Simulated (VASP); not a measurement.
```
CaGaSi
1.0
    4.09951     0.00000     0.00000
   -2.04975     3.55028     0.00000
    0.00000     0.00000     4.28783
Ca Ga Si
1 1 1
Direct
  0.66667   0.33333   0.00000
  0.00000   0.00000   0.50000
  0.33333   0.66667   0.50000
```

The numbers are results of PBEsol GGA, VASP's PBE PAW potentials (set 64) (plane waves; VASP 6.6.1), not measurements. Run with 480 eV cut-off, 8×8×8 Γ-centred mesh, first-order Methfessel-Paxton smearing of 0.10 eV, potentials Ca_sv Ga_d Si.

Each row applies one change to this cell, which was relaxed at other settings and keeps the small stress of the first row; at a fixed cut-off the stress holds a Pulay part, so it need not integrate to ΔE exactly. Stress is in GPa, positive when the cell is compressed.

| change | ΔE (meV/atom) | σxx | σyy | σzz | largest shear component, with its sign (GPa) |
|---|---|---|---|---|---|
| none | 0.0 | 0.14 | 0.14 | 0.22 | 0.00 |
| uniaxial strain of -1.0 % along y | 1.5 | 0.58 | 2.04 | 0.43 | 0.00 |
| isotropic strain of -1.0 % | ? | ? | ? | ? | ? |
| uniaxial strain of -4.0 % along x with the ions relaxed | 20.4 | 8.03 | 2.62 | 1.16 | 0.00 |
| isotropic strain of -4.0 % | ? | ? | ? | ? | ? |

Task: What belongs in the gaps?

Result: 
- isotropic strain of -4.0 %, ΔE (meV/atom): 76.8
- isotropic strain of -4.0 %, σxx: 13.15
- isotropic strain of -4.0 %, σyy: 13.15
- isotropic strain of -4.0 %, σzz: 6.96
- isotropic strain of -4.0 %, largest shear component, with its sign (GPa): 0.00
- isotropic strain of -1.0 %, ΔE (meV/atom): 5.0
- isotropic strain of -1.0 %, σxx: 2.77
- isotropic strain of -1.0 %, σyy: 2.77
- isotropic strain of -1.0 %, σzz: 1.60
- isotropic strain of -1.0 %, largest shear component, with its sign (GPa): 0.00

Failed runs are left out, and for metals the shear rows, which the mesh's noise covers.

The structure comes from a computed database's CaGaSi entry (P-6m2); how it stands against other phases isn't given here. The electron count is odd and the run is not spin-polarised, which forces a metal.
